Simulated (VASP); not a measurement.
OSZICAR of a VASP run on Ga$_{36}$N$_{37}$:

**OSZICAR**
```
...
RMM:   7    -0.421718664959E+03   -0.18024E-04   -0.43427E-04   386   0.379E-02    0.417E-02
RMM:   8    -0.421718663082E+03    0.18768E-05   -0.95425E-05   342   0.166E-02
  12 F= -.42171866E+03 E0= -.42170694E+03  d E =-.374362E-01
       N       E                     dE             d eps       ncg     rms          rms(c)
DAV:   1    -0.421719181396E+03   -0.51644E-03   -0.27611E-01   424   0.131E+00    0.228E-01
RMM:   2    -0.421724641158E+03   -0.54598E-02   -0.11286E-02   373   0.178E-01    0.625E-01
RMM:   3    -0.421719128703E+03    0.55125E-02   -0.28725E-03   377   0.928E-02    0.766E-02
RMM:   4    -0.421719257977E+03   -0.12927E-03   -0.56915E-04   390   0.410E-02    0.458E-02
RMM:   5    -0.421719267601E+03   -0.96239E-05   -0.85036E-05   341   0.197E-02
  13 F= -.42171927E+03 E0= -.42170751E+03  d E =-.380407E-01
       N       E                     dE             d eps       ncg     rms          rms(c)
DAV:   1    -0.421731068053E+03   -0.11810E-01   -0.66815E+00   372   0.648E+00    0.573E-01
RMM:   2    -0.421748515829E+03   -0.17448E-01   -0.13891E-01   374   0.784E-01    0.118E+00
RMM:   3    -0.421741907312E+03    0.66085E-02   -0.24980E-02   414   0.314E-01    0.362E-01
RMM:   4    -0.421740847897E+03    0.10594E-02   -0.33742E-03   374   0.137E-01    0.205E-01
RMM:   5    -0.421740125454E+03    0.72244E-03   -0.42026E-03   374   0.122E-01    0.627E-02
RMM:   6    -0.421740103888E+03    0.21565E-04   -0.49724E-04   382   0.462E-02    0.255E-02
RMM:   7    -0.421740113072E+03   -0.91839E-05   -0.20809E-04   389   0.223E-02    0.202E-02
RMM:   8    -0.421740108352E+03    0.47205E-05   -0.44131E-05   280   0.119E-02
  14 F= -.42174011E+03 E0= -.42173021E+03  d E =-.208408E-01
       N       E                     dE             d eps       ncg     rms          rms(c)
DAV:   1    -0.421740184519E+03   -0.71447E-04   -0.44656E-02   440   0.530E-01    0.474E-02
RMM:   2    -0.421740300720E+03   -0.11620E-03   -0.90518E-04   374   0.631E-02    0.753E-02
RMM:   3    -0.421740252865E+03    0.47856E-04   -0.16053E-04   366   0.250E-02    0.256E-02
RMM:   4    -0.421740245734E+03    0.71310E-05   -0.21475E-05   234   0.104E-02
  15 F= -.42174025E+03 E0= -.42173014E+03  d E =-.209781E-01
       N       E                     dE             d eps       ncg     rms          rms(c)
DAV:   1    -0.421746386444E+03   -0.61336E-02   -0.33579E+00   372   0.451E+00    0.471E-01
RMM:   2    -0.421758269802E+03   -0.11883E-01   -0.78699E-02   374   0.527E-01    0.109E+00
RMM:   3    -0.421750178696E+03    0.80911E-02   -0.15982E-02   397   0.231E-01    0.251E-01
RMM:   4    -0.421749936481E+03    0.24221E-03   -0.19773E-03   380   0.997E-02    0.152E-01
RMM:   5    -0.421749492687E+03    0.44379E-03   -0.16000E-03   375   0.741E-02    0.307E-02
RMM:   6    -0.421749512971E+03   -0.20284E-04   -0.28328E-04   405   0.298E-02    0.176E-02
RMM:   7    -0.421749511904E+03    0.10669E-05   -0.57285E-05   303   0.134E-02
  16 F= -.42174951E+03 E0= -.42174258E+03  d E =-.926617E-02
       N       E                     dE             d eps       ncg     rms          rms(c)
DAV:   1    -0.421749570971E+03   -0.58000E-04   -0.63501E-02   424   0.620E-01    0.675E-02
RMM:   2    -0.421749797655E+03   -0.22668E-03   -0.15820E-03   375   0.738E-02    0.114E-01
RMM:   3    -0.421749644127E+03    0.15353E-03   -0.29472E-04   378   0.315E-02    0.244E-02
RMM:   4    -0.421749640860E+03    0.32670E-05   -0.57149E-05   272   0.135E-02
  17 F= -.42174964E+03 E0= -.42174312E+03  d E =-.939513E-02
       N       E                     dE             d eps       ncg     rms          rms(c)
DAV:   1    -0.421751311614E+03   -0.16675E-02   -0.18612E+00   372   0.344E+00    0.285E-01
RMM:   2    -0.421754238374E+03   -0.29268E-02   -0.33699E-02   373   0.394E-01    0.254E-01
RMM:   3    -0.421754173244E+03    0.65130E-04   -0.67603E-03   419   0.156E-01    0.144E-01
RMM:   4    -0.421753835638E+03    0.33761E-03   -0.74780E-04   376   0.604E-02    0.751E-02
RMM:   5    -0.421753737606E+03    0.98031E-04   -0.84655E-04   375   0.551E-02    0.255E-02
RMM:   6    -0.421753730481E+03    0.71254E-05   -0.90870E-05   351   0.205E-02
  18 F= -.42175373E+03 E0= -.42174858E+03  d E =-.408962E-02
       N       E                     dE             d eps       ncg     rms          rms(c)
DAV:   1    -0.421753895662E+03   -0.15806E-03   -0.62324E-02   392   0.628E-01    0.503E-02
RMM:   2    -0.421753983727E+03   -0.88064E-04   -0.10501E-03   373   0.696E-02    0.390E-02
RMM:   3    -0.421753981594E+03    0.21333E-05   -0.20254E-04   385   0.273E-02    0.238E-02
RMM:   4    -0.421753972289E+03    0.93047E-05   -0.21727E-05   236   0.103E-02
  19 F= -.42175397E+03 E0= -.42174853E+03  d E =-.433143E-02
       N       E                     dE             d eps       ncg     rms          rms(c)
DAV:   1    -0.421755405858E+03   -0.14243E-02   -0.82675E-01   372   0.230E+00    0.184E-01
RMM:   2    -0.421756642308E+03   -0.12365E-02   -0.15224E-02   374   0.261E-01    0.144E-01
RMM:   3    -0.421756618507E+03    0.23801E-04   -0.28714E-03   418   0.103E-01    0.845E-02
RMM:   4    -0.421756488782E+03    0.12973E-03   -0.31434E-04   377   0.392E-02    0.477E-02
RMM:   5    -0.421756436658E+03    0.52124E-04   -0.39066E-04   373   0.376E-02    0.152E-02
RMM:   6    -0.421756435497E+03    0.11611E-05   -0.50016E-05   290   0.143E-02
  20 F= -.42175644E+03 E0= -.42175202E+03  d E =-.246321E-02
       N       E                     dE             d eps       ncg     rms          rms(c)
DAV:   1    -0.421756432856E+03    0.38017E-05   -0.86844E-04   408   0.764E-02    0.823E-03
RMM:   2    -0.421756435314E+03   -0.24583E-05   -0.29840E-05   257   0.122E-02    0.734E-03
RMM:   3    -0.421756434900E+03    0.41394E-06   -0.41847E-06   223   0.465E-03    0.412E-03
RMM:   4    -0.421756434666E+03    0.23460E-06   -0.11784E-06   170   0.235E-03
  21 F= -.42175643E+03 E0= -.42175204E+03  d E =-.246238E-02
       N       E                     dE             d eps       ncg     rms          rms(c)
DAV:   1    -0.421757018679E+03   -0.58378E-03   -0.44860E-01   372   0.170E+00    0.120E-01
RMM:   2    -0.421757649979E+03   -0.63130E-03   -0.78203E-03   373   0.192E-01    0.643E-02
RMM:   3    -0.421757745382E+03   -0.95403E-04   -0.14433E-03   415   0.738E-02    0.546E-02
RMM:   4    -0.421757700233E+03    0.45149E-04   -0.16394E-04   387   0.271E-02    0.328E-02
RMM:   5    -0.421757676887E+03    0.23346E-04   -0.16743E-04   374   0.255E-02    0.909E-03
RMM:   6    -0.421757676373E+03    0.51344E-06   -0.19080E-05   231   0.951E-03
  22 F= -.42175768E+03 E0= -.42175349E+03  d E =-.124171E-02
       N       E                     dE             d eps       ncg     rms          rms(c)
DAV:   1    -0.421757674868E+03    0.20190E-05   -0.41218E-04   392   0.533E-02    0.503E-03
RMM:   2    -0.421757675888E+03   -0.10202E-05   -0.14035E-05   223   0.861E-03    0.399E-03
RMM:   3    -0.421757675869E+03    0.18306E-07   -0.18196E-06   214   0.321E-03    0.259E-03
RMM:   4    -0.421757675775E+03    0.94242E-07   -0.54831E-07   120   0.174E-03
  23 F= -.42175768E+03 E0= -.42175350E+03  d E =-.124111E-02
       N       E                     dE             d eps       ncg     rms          rms(c)
DAV:   1    -0.421757940740E+03   -0.26487E-03   -0.20974E-01   372   0.117E+00    0.856E-02
RMM:   2    -0.421758224894E+03   -0.28415E-03   -0.37103E-03   372   0.134E-01    0.417E-02
RMM:   3    -0.421758271183E+03   -0.46288E-04   -0.71291E-04   417   0.512E-02    0.358E-02
RMM:   4    -0.421758255582E+03    0.15601E-04   -0.82645E-05   326   0.187E-02    0.236E-02
RMM:   5    -0.421758244680E+03    0.10901E-04   -0.76818E-05   352   0.176E-02    0.721E-03
RMM:   6    -0.421758244182E+03    0.49787E-06   -0.98932E-06   227   0.664E-03
  24 F= -.42175824E+03 E0= -.42175404E+03  d E =-.568407E-03
       N       E                     dE             d eps       ncg     rms          rms(c)
DAV:   1    -0.421758245135E+03   -0.45485E-06   -0.24165E-04   424   0.394E-02    0.337E-03
RMM:   2    -0.421758245225E+03   -0.90371E-07   -0.39784E-06   202   0.462E-03    0.169E-03
RMM:   3    -0.421758245144E+03    0.81473E-07   -0.31452E-07   103   0.169E-03    0.868E-04
RMM:   4    -0.421758245152E+03   -0.76834E-08   -0.26804E-07    81   0.147E-03
  25 F= -.42175825E+03 E0= -.42175406E+03  d E =-.569376E-03
       N       E                     dE             d eps       ncg     rms          rms(c)
DAV:   1    -0.421758320053E+03   -0.74909E-04   -0.18077E-01   372   0.108E+00    0.807E-02
RMM:   2    -0.421758579631E+03   -0.25958E-03   -0.32392E-03   372   0.124E-01    0.415E-02
RMM:   3    -0.421758616780E+03   -0.37149E-04   -0.58357E-04   415   0.470E-02    0.346E-02
RMM:   4    -0.421758599038E+03    0.17742E-04   -0.70436E-05   310   0.174E-02    0.215E-02
RMM:   5    -0.421758589885E+03    0.91521E-05   -0.73026E-05   343   0.167E-02
  26 F= -.42175859E+03 E0= -.42175459E+03  d E =-.344734E-03
       N       E                     dE             d eps       ncg     rms          rms(c)
DAV:   1    -0.421758603954E+03   -0.49165E-05   -0.45116E-03   440   0.171E-01    0.123E-02
RMM:   2    -0.421758608855E+03   -0.49010E-05   -0.72199E-05   320   0.186E-02    0.659E-03
RMM:   3    -0.421758608985E+03   -0.13012E-06   -0.10309E-05   210   0.697E-03    0.496E-03
RMM:   4    -0.421758608527E+03    0.45780E-06   -0.18924E-06   172   0.295E-03
  27 F= -.42175861E+03 E0= -.42175457E+03  d E =-.363376E-03
```

Which electronic solver shows in the log?

Each ionic step opens with blocked Davidson (DAV) and goes on with RMM-DIIS (RMM). The INCAR had ALGO = Fast.

Can the final energy be trusted as converged?

The run converged. It stopped with EDIFF = 1E-5, NELM = 100, NSW = 60 and EDIFFG = -0.03 after 27 ionic steps (PBE GGA, plane waves, VASP's PBE PAW potentials (set 64)).  The cell is charged, with a uniform compensating background, and the energy holds no correction for the charge's interaction with its periodic images, which is large at charge -3 in a cell of this size. The supercell is sampled at Γ alone, which is coarse: total energies, pressure and levels can be off, energies of defects by several tenths of an eV.

The cell is a supercell with a defect, built from GaN (wurtzite): N_i, charge -3. The run is not spin-polarised, so no state with unpaired spins was tried.
